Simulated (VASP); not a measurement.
All values below come from LDA (Ceperley-Alder, Perdew-Zunger), VASP's LDA PAW potentials (set 64) (plane waves; VASP 6.6.1).

Input for VASP

**POSCAR**
```
ZnCl2
1.0
  3.5864713330   0.0000000000   0.0000000000
  0.0000000000   3.5864713330   0.0000000000
  0.0000000000   0.0000000000  10.1593247306
Zn Cl
2 4
Cartesian
  0.0000000000   3.5864713330   0.0000000000
  1.7932356665   1.7932356665   5.0796623653
  1.7932356665   3.5864713330   1.3465932004
  1.7932356665   3.5864713330   6.4262555657
  0.0000000000   1.7932356665   3.7330691649
  0.0000000000   1.7932356665   8.8127315302
```

### INCAR
```
SYSTEM=ZnCl2
PREC=Accurate; ENCUT=400; LREAL=F
LASPH=T
EDIFF=1E-8; NELM=100; ALGO=Normal
LMAXMIX=4
ISMEAR=0; SIGMA=0.01
IBRION=8; NSW=1
LWAVE=F; LCHARG=F
LEPSILON=T
```

File KPOINTS:
```
kpoints
0
G
 6 6 3
0 0 0
```

POTCAR, in this order: Zn Cl (LDA.64 set). Program: vasp_std.

Output

File OUTCAR:
```
 ion  position               nearest neighbor table
   1  0.000  0.000  0.000-   3 2.24   6 2.24   6 2.24   3 2.24
   2  0.500  0.500  0.500-   4 2.24   5 2.24   4 2.24   5 2.24
   3  0.500  0.000  0.133-   1 2.24   1 2.24
   4  0.500  0.000  0.633-   2 2.24   2 2.24
   5  0.000  0.500  0.367-   2 2.24   2 2.24
   6  0.000  0.500  0.867-   1 2.24   1 2.24
  LATTYP: Found a simple tetragonal cell.
 ALAT       =     3.5864713330
 C/A-ratio  =     2.8326797532
 Subroutine PRICEL returns:
 Original cell was already a primitive cell.
 Subroutine GETGRP returns: Found 16 space group operations
The static configuration has the point symmetry D_2d.
 The point group associated with its full space group is D_4h.
The dynamic configuration has the point symmetry D_2d.
 Subroutine INISYM returns: Found 16 space group operations
 Subroutine IBZKPT returns following result:
 Found     20 irreducible k-points:

 Following reciprocal coordinates:
            Coordinates               Weight
  0.000000  0.000000  0.000000      1.000000
  0.166667  0.000000  0.000000      4.000000
  0.333333  0.000000  0.000000      4.000000
  0.500000  0.000000  0.000000      2.000000
  0.166667  0.166667  0.000000      4.000000
  0.333333  0.166667  0.000000      8.000000
  0.500000  0.166667  0.000000      4.000000
  0.333333  0.333333  0.000000      4.000000
  0.500000  0.333333  0.000000      4.000000
  0.500000  0.500000  0.000000      1.000000
  0.000000  0.000000  0.333333      2.000000
  0.166667  0.000000  0.333333      8.000000
  0.333333  0.000000  0.333333      8.000000
  0.500000  0.000000  0.333333      4.000000
  0.166667  0.166667  0.333333      8.000000
  0.333333  0.166667  0.333333     16.000000
  0.500000  0.166667  0.333333      8.000000
  0.333333  0.333333  0.333333      8.000000
  0.500000  0.333333  0.333333      8.000000
  0.500000  0.500000  0.333333      2.000000
 Subroutine IBZKPT_HF returns following result:
   k-points           NKPTS =     20   k-points in BZ     NKDIM =     20   number of bands    NBANDS=     31
   number of dos      NEDOS =    301   number of ions     NIONS =      6
   total plane-waves  NPLWV =  40320
   dimension x,y,z NGX =    24 NGY =   24 NGZ =   70
   dimension x,y,z NGXF=    48 NGYF=   48 NGZF=  140
   ions per type =               2   4
   PREC   = accura    normal or accurate (medium, high low for compatibility)
   ISTART =      0    job   : 0-new  1-cont  2-samecut
   ICHARG =      2    charge: 1-file 2-atom 10-const
   ISPIN  =      1    spin polarized calculation?
   LNONCOLLINEAR =      F non collinear calculations
   LSORBIT =      F    spin-orbit coupling
   INIWAV =      1    electr: 0-lowe 1-rand  2-diag
   ENCUT  =  400.0 eV  29.40 Ry    5.42 a.u.   5.85  5.85 16.57*2*pi/ulx,y,z
   NELM   =    100;   NELMIN=  2; NELMDL= -5     # of ELM steps
   EDIFF  = 0.1E-07   stopping-criterion for ELM
   LREAL  =      F    real-space projection
   NLSPLINE    = F    spline interpolate recip. space projectors
   LMAXMIX     =    4 max onsite mixed and CHGCAR
   VOSKOWN=      0    Vosko Wilk Nusair interpolation
   EDIFFG = 0.1E-06   stopping-criterion for IOM
   NSW    =      1    number of steps for IOM
   NBLOCK =      1;   KBLOCK =      1    inner block; outer block
   IBRION =      8    ionic relax: 0-MD 1-quasi-New 2-CG
   NFREE  =      0    steps in history (QN), initial steepest desc. (CG)
   ISIF   =      2    stress and relaxation
   ISYM   =      2    0-nonsym 1-usesym 2-fastsym
   TEIN   =    0.0    initial temperature
   TEBEG  =    0.0;   TEEND  =   0.0 temperature during run
   SMASS  =  -3.00    Nose mass-parameter (am)
   PSTRESS=    0.0 pullay stress
   NELECT =      52.0000    total number of electrons
...
```

OUTCAR:
```


 HEAD OF MICROSCOPIC STATIC DIELECTRIC TENSOR (INDEPENDENT PARTICLE, excluding Hartree and local field effects)
 ------------------------------------------------------
           3.902271     0.000000    -0.000000
           0.000000     3.902271     0.000000
          -0.000000     0.000000     3.920872
 ------------------------------------------------------

 MACROSCOPIC STATIC DIELECTRIC TENSOR (including local field effects in DFT)
 ------------------------------------------------------
           3.541515    -0.000000     0.000000
           0.000000     3.541515     0.000000
           0.000000     0.000000     3.326536
 ------------------------------------------------------

 PIEZOELECTRIC TENSOR (including local field effects)  for field in x, y, z        (e  Angst)
          XX          YY          ZZ          XY          YZ          ZX
  --------------------------------------------------------------------------------
  x    -0.00000     0.00000     0.00000     0.00000     0.00000     0.00000
  y     0.00000     0.00000    -0.00000     0.00000     0.00000     0.00000
  z     0.00000     0.00000     0.00000     0.00000     0.00000     0.00000

 PIEZOELECTRIC TENSOR (including local field effects)  for field in x, y, z        (C/m^2)
          XX          YY          ZZ          XY          YZ          ZX
  --------------------------------------------------------------------------------
  x    -0.00000     0.00000     0.00000     0.00000     0.00000     0.00000
  y     0.00000     0.00000    -0.00000     0.00000     0.00000     0.00000
  z     0.00000     0.00000     0.00000     0.00000     0.00000     0.00000

 BORN EFFECTIVE CHARGES (including local field effects) (in |e|, cummulative output)
 ---------------------------------------------------------------------------------
 ion    1
    1     2.10958     0.00000     0.00000
    2     0.00000     2.10958    -0.00000
    3     0.00000     0.00000     1.59495
 ion    2
    1     2.10958     0.00000     0.00000
    2     0.00000     2.10958     0.00000
    3     0.00000     0.00000     1.59495
 ion    3
    1    -1.58611     0.00000    -0.00000
    2     0.00000    -0.52348     0.00000
    3     0.00000     0.00000    -0.79747
 ion    4
    1    -0.52348     0.00000     0.00000
    2     0.00000    -1.58611     0.00000
    3     0.00000     0.00000    -0.79747
 ion    5
    1    -1.58611     0.00000     0.00000
    2     0.00000    -0.52348     0.00000
    3     0.00000     0.00000    -0.79747
 ion    6
    1    -0.52348     0.00000     0.00000
    2     0.00000    -1.58611    -0.00000
    3     0.00000     0.00000    -0.79747

   1 f  =    9.785117 THz    61.481703 2PiTHz  326.396367 cm-1    40.467974 meV

   2 f  =    8.868318 THz    55.721286 2PiTHz  295.815253 cm-1    36.676400 meV

   3 f  =    8.590747 THz    53.977256 2PiTHz  286.556481 cm-1    35.528460 meV

   4 f  =    8.590747 THz    53.977256 2PiTHz  286.556481 cm-1    35.528460 meV

   5 f  =    8.333677 THz    52.362036 2PiTHz  277.981539 cm-1    34.465303 meV

   6 f  =    8.333677 THz    52.362036 2PiTHz  277.981539 cm-1    34.465303 meV

   7 f  =    7.866998 THz    49.429806 2PiTHz  262.414805 cm-1    32.535275 meV

   8 f  =    7.497772 THz    47.109892 2PiTHz  250.098757 cm-1    31.008280 meV

   9 f  =    2.738755 THz    17.208105 2PiTHz   91.355030 cm-1    11.326575 meV

  10 f  =    2.738755 THz    17.208105 2PiTHz   91.355030 cm-1    11.326575 meV

  11 f  =    2.418394 THz    15.195219 2PiTHz   80.668947 cm-1    10.001670 meV

  12 f  =    2.418394 THz    15.195219 2PiTHz   80.668947 cm-1    10.001670 meV

  13 f  =    1.989166 THz    12.498299 2PiTHz   66.351435 cm-1     8.226526 meV

  14 f  =    1.281099 THz     8.049383 2PiTHz   42.732866 cm-1     5.298198 meV

  15 f  =    1.281099 THz     8.049383 2PiTHz   42.732866 cm-1     5.298198 meV

  16 f/i=    0.045929 THz     0.288583 2PiTHz    1.532040 cm-1     0.189949 meV

  17 f/i=    0.053616 THz     0.336877 2PiTHz    1.788423 cm-1     0.221736 meV

  18 f/i=    0.053616 THz     0.336877 2PiTHz    1.788423 cm-1     0.221736 meV

 MACROSCOPIC STATIC DIELECTRIC TENSOR IONIC CONTRIBUTION
 ------------------------------------------------------
           3.749854    -0.000000    -0.000000
          -0.000000     3.749854    -0.000000
          -0.000000    -0.000000     0.641612
 ------------------------------------------------------

 ELASTIC MODULI CONTR FROM IONIC RELAXATION (kBar)
 Direction    XX          YY          ZZ          XY          YZ          ZX
 --------------------------------------------------------------------------------
 XX        -459.0130     12.3870   -339.6448      0.0000     -0.0000      0.0000
 YY          12.3870   -459.0130   -339.6448      0.0000      0.0000     -0.0000
 ZZ        -339.6448   -339.6448   -516.5778      0.0000     -0.0000     -0.0000
 XY           0.0000      0.0000      0.0000      0.0000      0.0000      0.0000
 YZ          -0.0000      0.0000     -0.0000      0.0000   -332.1451      0.0000
 ZX           0.0000     -0.0000     -0.0000      0.0000      0.0000   -352.5480
 --------------------------------------------------------------------------------
...
```
(Selected blocks of OUTCAR.)

The structure comes from a computed database's ZnCl2 entry (P4_2/nmc); how it stands against other phases isn't given here. It was relaxed first, which changed the volume by -12 %.
